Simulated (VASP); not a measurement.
# Te3W2Se (an interface model) in VASP: further runs

One crystal, Te3W2Se (an interface model), is run at these levels: PBEsol+D4; tasks: single point, relaxation of the atoms.

Program: VASP 6.6.1. These are calculated values, not measurements. Logs are shortened: lines on timing, memory, paths and dates and some standing lists are left out, and cuts for length are marked.

**1. The structure**

The cell holds a interface, 6 atoms: a = 3.411 Å, b = 3.411 Å, c = 25.320 Å, α = 90.00°, β = 90.00°, γ = 120.00°.

The cell was built by a generator and needn't be a form met in nature.

**2. Single point, PBEsol+D4**

Input file INCAR:

```
SYSTEM = Te3W2Se
ALGO = Fast
DIPOL = 0.5 0.5 0.501
EDIFF = 1E-6
ENCUT = 520
GGA = PS
IDIPOL = 3
ISIF = 2
ISMEAR = 0
IVDW = 13
LASPH = .TRUE.
LCHARG = .FALSE.
LDIPOL = .TRUE.
LREAL = .FALSE.
LWAVE = .FALSE.
NBANDS = 35
NELM = 100
PREC = Accurate
SIGMA = 0.04
```

Input file KPOINTS:

```
k-points
0
G
  12 12 1
  0 0 0
```

Input file POSCAR:

```
Te3W2Se
1.0
    3.4112733953      0.0000000000      0.0000000000
   -1.7056366976      2.9542494195      0.0000000000
    0.0000000000      0.0000000000     25.3200000000
Te W Se
3 2 1
Direct
    0.6666666667      0.3333333333      0.2995637127
    0.6666666667      0.3333333333      0.4450076796
    0.3333333333      0.6666666667      0.6998261023
    0.3333333333      0.6666666667      0.3722444570
    0.0000000000      0.0000000000      0.6267133820
    0.3333333333      0.6666666667      0.5633587264
```

Potentials or basis: VASP PAW PBE potentials, release 64 (Te, W_sv, Se).

Launch:

```console
$ cat potpaw_PBE.64/Te/POTCAR potpaw_PBE.64/W_sv/POTCAR potpaw_PBE.64/Se/POTCAR > POTCAR
$ mpirun -np 1 vasp_std > vasp.out
```

OUTCAR:

```text
SYSTEM = Te3W2Se
   EDIFF = 1E-6
   ENCUT = 520
   GGA = PS
   ISIF = 2
   ISMEAR = 0
   IVDW = 13
   LASPH = .TRUE.
   LREAL = .FALSE.
   NELM = 100
   PREC = Accurate

 ion  position               nearest neighbor table
   1  0.667  0.333  0.300-   4 2.70   4 2.70   4 2.70   2 3.68
   2  0.667  0.333  0.445-   4 2.70   4 2.70   4 2.70   1 3.68
   3  0.333  0.667  0.700-   5 2.70   5 2.70   5 2.70
   4  0.333  0.667  0.372-   1 2.70   1 2.70   1 2.70   2 2.70   2 2.70   2 2.70
   5  0.000  0.000  0.627-   6 2.54   6 2.54   6 2.54   3 2.70   3 2.70   3 2.70
   6  0.333  0.667  0.563-   5 2.54   5 2.54   5 2.54

  LATTYP: Found a hexagonal cell.
 ALAT       =     3.4112733953
 C/A-ratio  =     7.4224481787

  Lattice vectors:

 A1 = (   3.4112733953,   0.0000000000,   0.0000000000)
 A2 = (  -1.7056366976,   2.9542494195,   0.0000000000)
 A3 = (   0.0000000000,   0.0000000000,  25.3200000000)

Analysis of symmetry for initial positions (statically):
=====================================================================
 Subroutine PRICEL returns:
 Original cell was already a primitive cell.

 Routine SETGRP: Setting up the symmetry group for a
 hexagonal supercell.

 Subroutine GETGRP returns: Found  6 space group operations
 (whereof  6 operations were pure point group operations)
 out of a pool of 24 trial point group operations.

The static configuration has the point symmetry C_3v.

Analysis of symmetry for dynamics (positions and initial velocities):
=====================================================================
 Subroutine PRICEL returns:
 Original cell was already a primitive cell.

 Routine SETGRP: Setting up the symmetry group for a
 hexagonal supercell.

 Subroutine GETGRP returns: Found  6 space group operations
 (whereof  6 operations were pure point group operations)
 out of a pool of 24 trial point group operations.

The dynamic configuration has the point symmetry C_3v.

 Subroutine INISYM returns: Found  6 space group operations
 (whereof  6 operations are pure point group operations),
 and found     1 'primitive' translations

----------------------------------------------------------------------------------------

                                     Primitive cell

  volume of cell :     255.1687

  direct lattice vectors                    reciprocal lattice vectors
     3.411273395  0.000000000  0.000000000     0.293145663  0.169247727  0.000000000
    -1.705636698  2.954249419  0.000000000     0.000000000  0.338495455  0.000000000
     0.000000000  0.000000000 25.320000000     0.000000000  0.000000000  0.039494471

  length of vectors
     3.411273395  3.411273395 25.320000000     0.338495455  0.338495455  0.039494471

  position of ions in fractional coordinates (direct lattice)
     0.666666667  0.333333333  0.299563713
     0.666666667  0.333333333  0.445007680
     0.333333333  0.666666667  0.699826102
     0.333333333  0.666666667  0.372244457
     0.000000000  0.000000000  0.626713382
     0.333333333  0.666666667  0.563358726

  ion indices of the primitive-cell ions
   primitive index   ion index
                 1           1
                 2           2
                 3           3
                 4           4
                 5           5
                 6           6

----------------------------------------------------------------------------------------

 KPOINTS: k-points

Automatic generation of k-mesh.
 Grid dimensions read from file:
 generate k-points for:   12   12    1

 Generating k-lattice:

  Cartesian coordinates                     Fractional coordinates (reciprocal lattice)
     0.024428805  0.014103977  0.000000000     0.083333333  0.000000000  0.000000000
     0.000000000  0.028207955  0.000000000     0.000000000  0.083333333  0.000000000
     0.000000000  0.000000000  0.039494471     0.000000000  0.000000000  1.000000000

  Length of vectors
     0.028207955  0.028207955  0.039494471

  Shift w.r.t. Gamma in fractional coordinates (k-lattice)
     0.000000000  0.000000000  0.000000000

 Subroutine IBZKPT returns following result:
 ===========================================

 Found     19 irreducible k-points:

 Following reciprocal coordinates:
            Coordinates               Weight
  0.000000  0.000000  0.000000      1.000000
  0.083333  0.000000  0.000000      6.000000
  0.166667  0.000000  0.000000      6.000000
  0.250000 -0.000000  0.000000      6.000000
  0.333333  0.000000  0.000000      6.000000
  0.416667 -0.000000  0.000000      6.000000
[... 11 lines left out ...]
  0.333333  0.250000  0.000000     12.000000
  0.333333  0.333333  0.000000      2.000000
   k-points           NKPTS =     19   k-points in BZ     NKDIM =     19   number of bands    NBANDS=     35
   number of dos      NEDOS =    301   number of ions     NIONS =      6
   total plane-waves  NPLWV = 150528
   dimension x,y,z NGX =    28 NGY =   28 NGZ =  192
   dimension x,y,z NGXF=    56 NGYF=   56 NGZF=  384
   ions per type =               3   2   1
   NGX,Y,Z   is equivalent  to a cutoff of  13.65, 13.65, 12.61 a.u.
   NGXF,Y,Z  is equivalent  to a cutoff of  27.29, 27.29, 25.21 a.u.
 SYSTEM =  Te3W2Se
   PREC   = accura    normal or accurate (medium, high low for compatibility)
   ISTART =      0    job   : 0-new  1-cont  2-samecut
   ICHARG =      2    charge: 1-file 2-atom 10-const
   ISPIN  =      1    spin polarized calculation?
   LNONCOLLINEAR =      F non collinear calculations
   LSORBIT =      F    spin-orbit coupling
   LASPH  =      T    aspherical Exc in radial PAW
   ENCUT  =  520.0 eV  38.22 Ry    6.18 a.u.   6.34  6.34 47.08*2*pi/ulx,y,z
   NELM   =    100;   NELMIN=  2; NELMDL= -5     # of ELM steps
   EDIFF  = 0.1E-05   stopping-criterion for ELM
   LREAL  =      F    real-space projection
   EDIFFG = 0.1E-04   stopping-criterion for IOM
   NSW    =      0    number of steps for IOM
   IBRION =     -1    ionic relax: 0-MD 1-quasi-New 2-CG
   NFREE  =      0    steps in history (QN), initial steepest desc. (CG)
   ISIF   =      2    stress and relaxation
   ISYM   =      2    0-nonsym 1-usesym 2-fastsym
   POTIM  = 0.5000    time-step for ionic-motion
   TEBEG  =    0.0;   TEEND  =   0.0 temperature during run
   PSTRESS=    0.0 pullay stress
   NELECT =      52.0000    total number of electrons
   NUPDOWN=      -1.0000    fix difference up-down
   EMIN   =  10.00;   EMAX   =-10.00  energy-range for DOS
   EFERMI =   0.00;   METHOD = LEGACY
   ISMEAR =     0;   SIGMA  =   0.04  broadening in eV -4-tet -1-fermi 0-gaus
   EFERMI_NEDOS =   21; number of points for ismear=-14 and -15
   IALGO  =     68    algorithm
   IMIX   =      4    mixing-type and parameters
     AMIX     =   0.40;   BMIX     =  1.00
     AMIX_MAG =   1.60;   BMIX_MAG =  1.00
  volume/ion in A,a.u.               =      42.53       286.99
  Fermi-wavevector in a.u.,A,eV,Ry     =   0.963386  1.820535 12.627728  0.928112
  Thomas-Fermi vector in A             =   2.092926
   LORBIT       =      0    0 simple, 1 ext, 2 COOP (PROOUT), +10 PAW based schemes
   GGA     = PS    functional components
   LHFCALC =     F    Hartree Fock is set to
   AEXX    =    0.0000 exact exchange contribution
   IVDW    =    13    specifies the selected vdW correction
   LEPSILON=     F    determine dielectric tensor
   LRPA    =     F    only Hartree local field effects (RPA)
 non-spin polarized calculation
 RMM-DIIS sequential band-by-band and
 Gauss-broadening in eV      SIGMA  =   0.04
  energy-cutoff  :      520.00
  volume of cell :      255.17
 maximum number of plane-waves:      6919
 NGX is ok and might be reduce to    28
   NGX = 13   NGY = 13   NGZ = 95

 number of electron      52.0000001 magnetization

 dipolmoment           0.000000      0.000000     -0.023805 electrons x Angstroem

 Free energy of the ion-electron system (eV)
  ---------------------------------------------------
  ext. energy  EPLUGINS =         0.00000000
  ---------------------------------------------------
  free energy    TOTEN  =       -43.07252067 eV

  energy without entropy =      -43.07252067  energy(sigma->0) =      -43.07252067

 E-fermi :   2.8079     XC(G=0):  -6.2752

 val. band max:        2.4536482085   @ k =   0.0000   0.0000   0.0000
 cond. band min:       3.1736365738   @ k =   0.3333   0.3333   0.0000
 fundamental gap:      0.7199883653
 Fermi energy:         2.8078726852

 k-point     1 :       0.0000    0.0000    0.0000
  band No.  band energies     occupation
      1     -72.0328      2.00000
      2     -71.4635      2.00000
      3     -36.2757      2.00000
      4     -36.1857      2.00000
      5     -36.1857      2.00000
      6     -35.7683      2.00000
[... 27 lines left out ...]
     34       6.1083      0.00000
     35       6.1090      0.00000

 k-point     2 :       0.0833    0.0000    0.0000
  band No.  band energies     occupation
      1     -72.0324      2.00000
      2     -71.4631      2.00000
      3     -36.2736      2.00000
      4     -36.1965      2.00000
      5     -36.1883      2.00000
      6     -35.7662      2.00000
[... 27 lines left out ...]
     34       5.9436      0.00000
     35       6.1473      0.00000

 k-point     3 :       0.1667    0.0000    0.0000
  band No.  band energies     occupation
      1     -72.0313      2.00000
      2     -71.4620      2.00000
      3     -36.2678      2.00000
      4     -36.2258      2.00000
      5     -36.1952      2.00000
      6     -35.7604      2.00000
[... 27 lines left out ...]
     34       6.1798      0.00000
     35       6.4831      0.00000

 k-point     4 :       0.2500   -0.0000    0.0000
  band No.  band energies     occupation
      1     -72.0298      2.00000
      2     -71.4605      2.00000
      3     -36.2657      2.00000
      4     -36.2598      2.00000
      5     -36.2046      2.00000
      6     -35.7524      2.00000
[... 27 lines left out ...]
     34       6.3870      0.00000
     35       6.9937      0.00000

 k-point     5 :       0.3333    0.0000    0.0000
  band No.  band energies     occupation
      1     -72.0283      2.00000
      2     -71.4589      2.00000
      3     -36.3049      2.00000
      4     -36.2520      2.00000
      5     -36.2141      2.00000
      6     -35.7444      2.00000
[... 448 lines left out ...]
 k-point    17 :       0.2500    0.2500    0.0000
  band No.  band energies     occupation
      1     -72.0268      2.00000
      2     -71.4574      2.00000
      3     -36.3149      2.00000
      4     -36.2530      2.00000
      5     -36.2442      2.00000
      6     -35.7390      2.00000
[... 27 lines left out ...]
     34       6.7524      0.00000
     35       7.2047      0.00000

 k-point    18 :       0.3333    0.2500    0.0000
  band No.  band energies     occupation
      1     -72.0262      2.00000
      2     -71.4569      2.00000
      3     -36.3170      2.00000
      4     -36.2688      2.00000
      5     -36.2413      2.00000
      6     -35.7409      2.00000
[... 27 lines left out ...]
     34       6.4617      0.00000
     35       6.9925      0.00000

 k-point    19 :       0.3333    0.3333    0.0000
  band No.  band energies     occupation
      1     -72.0260      2.00000
      2     -71.4567      2.00000
      3     -36.3053      2.00000
      4     -36.2871      2.00000
      5     -36.2402      2.00000
      6     -35.7324      2.00000
[... 27 lines left out ...]
     34       6.5101      0.00000
     35       7.0404      0.00000

------------------------ aborting loop because EDIFF is reached ----------------------------------------

 vacuum level on the upper side and lower side of the slab       (xc-potential included)        -0.373         0.053

  DFT-D4 for vdW energy calculation

  Edisp (eV):   -1.67113

  FORCE on cell =-STRESS in cart. coord.  units (eV):
  Direction    XX          YY          ZZ          XY          YZ          ZX
  --------------------------------------------------------------------------------------
  -------------------------------------------------------------------------------------
  Total       0.21805     0.21805     0.25443     0.00000     0.00000     0.00000
  in kB       1.36913     1.36913     1.59756     0.00000     0.00000     0.00000
  external pressure =        1.45 kB  Pullay stress =        0.00 kB

 VOLUME and BASIS-vectors are now :
 -----------------------------------------------------------------------------
  energy-cutoff  :      520.00
  volume of cell :      255.17
      direct lattice vectors                 reciprocal lattice vectors
     3.411273395  0.000000000  0.000000000     0.293145663  0.169247727  0.000000000
    -1.705636698  2.954249419  0.000000000     0.000000000  0.338495455  0.000000000
     0.000000000  0.000000000 25.320000000     0.000000000  0.000000000  0.039494471

 POSITION                                       TOTAL-FORCE (eV/Angst)
 -----------------------------------------------------------------------------------
      1.70564      0.98475      7.58495        -0.000000      0.000000     -0.036625
      1.70564      0.98475     11.26759        -0.000000      0.000000      0.036731
     -0.00000      1.96950     17.71960         0.000000     -0.000000      0.039030
     -0.00000      1.96950      9.42523        -0.000000      0.000000     -0.002251
      0.00000      0.00000     15.86838         0.000000      0.000000      0.013346
     -0.00000      1.96950     14.26424        -0.000000     -0.000000     -0.050232
 -----------------------------------------------------------------------------------
    total drift:                                0.000000     -0.000000     -0.000343

  FREE ENERGIE OF THE ION-ELECTRON SYSTEM (eV)
  ---------------------------------------------------
  free  energy   TOTEN  =       -44.7436497064 eV

  energy  without entropy=      -44.7436497064  energy(sigma->0) =      -44.74364971

 vacuum level on the upper side and lower side of the slab         6.436         6.875
```

It took 3.3 min on 1 thread of AMD EPYC 9R45 (Zen 5), shared host; peak memory 0.46 GiB.

What came out:

```
Free energy                : -44.7436 eV
Largest force              : 0.050 eV/Å
Band gap on the k mesh     : 0.72 eV, indirect (least direct gap 0.92 eV)
Dispersion energy per atom : -0.279 eV
```

Forces on the atoms (eV/Å):
```
Te   0.000  0.000 -0.037
Te   0.000  0.000  0.037
Te   0.000  0.000  0.039
W    0.000  0.000 -0.002
W    0.000  0.000  0.013
Se   0.000  0.000 -0.050
```

Caveat: the PAW data sets were made with another functional, which shifts forces and pressure a little; spin-orbit coupling is left out, which moves the levels of the heavy elements.

(Part 1 of 2 ends here.)
